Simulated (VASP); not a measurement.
Given:

```
HgSe
1.0
    0.00000     3.13465     3.26004
    3.26004     0.00000     3.26004
    3.26004     3.13465     0.00000
Hg Se
1 1
Direct
  0.00000   0.00000   0.00000
  0.25000   0.25000   0.25000
```

The numbers are results of PBE GGA, VASP's PBE PAW potentials (set 64) (plane waves; VASP 6.6.1), not measurements. Settings: 480 eV cut-off, 10×10×10 Γ-centred mesh, first-order Methfessel-Paxton smearing of 0.10 eV, potentials Hg Se.

Problem. Give the stress tensor in GPa (positive for a compressed cell).

Solution. 
```
-2.95   0.00   0.00
 0.00  -2.33   0.00
 0.00   0.00  -2.95
```
The pressure is its mean diagonal, -2.74 GPa.

The compound is HgSe in the zinc blende structure. This cell was strained or had an atom moved on purpose.
